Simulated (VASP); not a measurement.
Level of theory: optB86b-vdW, VASP's PBE PAW potentials (set 64) (plane waves; VASP).

VASP input:

**KPOINTS**
```
k-points along high-symmetry lines
15
Line-mode
Reciprocal
  0.000000   0.000000   0.000000 ! GAMMA
  0.000000   0.500000   0.000000 ! X

  0.000000   0.500000   0.000000 ! X
  0.500000   0.500000   0.000000 ! M

  0.500000   0.500000   0.000000 ! M
  0.000000   0.000000   0.000000 ! GAMMA

  0.000000   0.000000   0.000000 ! GAMMA
  0.500000   0.500000   0.500000 ! R

  0.500000   0.500000   0.500000 ! R
  0.000000   0.500000   0.000000 ! X

  0.500000   0.500000   0.500000 ! R
  0.500000   0.500000   0.000000 ! M
```

**POSCAR**
```
Ni3Si
1
    3.4868404848     0.0000000000     0.0000000000
    0.0000000000     3.4868404848     0.0000000000
    0.0000000000     0.0000000000     3.4868404848
Si Ni
1 3
Direct
  0.0000000000   0.0000000000   0.0000000000
  0.0000000000   0.5000000000   0.5000000000
  0.5000000000   0.0000000000   0.5000000000
  0.5000000000   0.5000000000   0.0000000000
```

**INCAR**
```
AGGAC  =  0.0
ALGO  =  Normal
EDIFF  =  1E-7
ENCUT  =  520
GGA  =  MK
ICHARG  =  11
ISMEAR  =  0
LASPH  =  T
LCHARG  =  F
LMAXMIX  =  4
LORBIT  =  11
LREAL  =  F
LUSE_VDW  =  T
LWAVE  =  F
NELM  =  100
PARAM1  =  0.1234
PARAM2  =  1.0
PREC  =  Accurate
SIGMA  =  0.05
SYSTEM  =  Ni3Si
```

POTCAR, in this order: Si Ni (PBE.64 set). Program: vasp_std. Read from the step before: CHGCAR.

The resulting files:

**OSZICAR**
```
       N       E                     dE             d eps       ncg     rms          rms(c)
DAV:   1     0.201739220307E+03    0.20174E+03   -0.16141E+04  3788   0.220E+03
DAV:   2    -0.424520125750E+01   -0.20598E+03   -0.19918E+03  3780   0.368E+02
DAV:   3    -0.136136127297E+02   -0.93684E+01   -0.89519E+01  4063   0.104E+02
DAV:   4    -0.137997407047E+02   -0.18613E+00   -0.18519E+00  4429   0.128E+01
DAV:   5    -0.138061793647E+02   -0.64387E-02   -0.64381E-02  4735   0.225E+00
DAV:   6    -0.138064815262E+02   -0.30216E-03   -0.30216E-03  5145   0.420E-01
DAV:   7    -0.138064895038E+02   -0.79776E-05   -0.79770E-05  4936   0.547E-02
DAV:   8    -0.138064897202E+02   -0.21639E-06   -0.21791E-06  3414   0.608E-03
DAV:   9    -0.138064897251E+02   -0.49299E-08   -0.35173E-08  2811   0.146E-03
   1 F= -.13806490E+02 E0= -.13803709E+02  d E =-.556196E-02
```

### OUTCAR
```
 val. band max:       10.7639077447   @ k =   0.1071   0.1071   0.0000

 cond. band min:      10.7803982289   @ k =   0.0714   0.5000   0.0000



 k-point     1 :       0.0000    0.0000    0.0000
  band No.  band energies     occupation
      1      -1.2275      2.00000
      2       5.8358      2.00000
      3       6.6630      2.00000
      4       6.6630      2.00000
      5       7.1813      2.00000
      6       7.1813      2.00000
      7       7.1813      2.00000
      8       9.2059      2.00000
      9       9.2059      2.00000
     10       9.2059      2.00000
     11       9.9138      2.00000
     12       9.9138      2.00000
     13       9.9138      2.00000
     14      10.1567      2.00000
     15      10.1567      2.00000
     16      10.4862      2.00000
     17      10.8325      0.07401
     18      10.8325      0.07400
     19      10.8325      0.07400
     20      15.7711      0.00000
     21      17.2354      0.00000

 k-point     2 :       0.0000    0.0357    0.0000
  band No.  band energies     occupation
      1      -1.2123      2.00000
      2       5.8404      2.00000
      3       6.6416      2.00000
      4       6.6739      2.00000
      5       7.1802      2.00000
      6       7.1802      2.00000
      7       7.1858      2.00000
      8       9.1679      2.00000
      9       9.1679      2.00000
     10       9.2010      2.00000
     11       9.8494      2.00000
     12       9.9368      2.00000
     13       9.9368      2.00000
     14      10.1570      2.00000
     15      10.1694      2.00000
     16      10.4798      2.00000
     17      10.8325      0.07393
     18      10.8608      0.00966
     19      10.8608      0.00966
     20      15.8148      0.00000
     21      17.2323      0.00000

 k-point     3 :       0.0000    0.0714    0.0000
  band No.  band energies     occupation
      1      -1.1669      2.00000
      2       5.8516      2.00000
      3       6.5781      2.00000
      4       6.7062      2.00000
...
```

The density is held fixed in this step, so its total energy and stress have no physical meaning. The compound is a metal here: the "val. band max" and "cond. band min" are only the levels on either side of this run's Fermi level among the k-points of the path, not the edges of a gap. That Fermi level and the occupations come from filling the k-points of the path alone, so they can differ from those of a full mesh.

The compound is Ni3Si in the L1_2 structure. It was relaxed first. The run is not spin-polarised, so no magnetic state was tried.
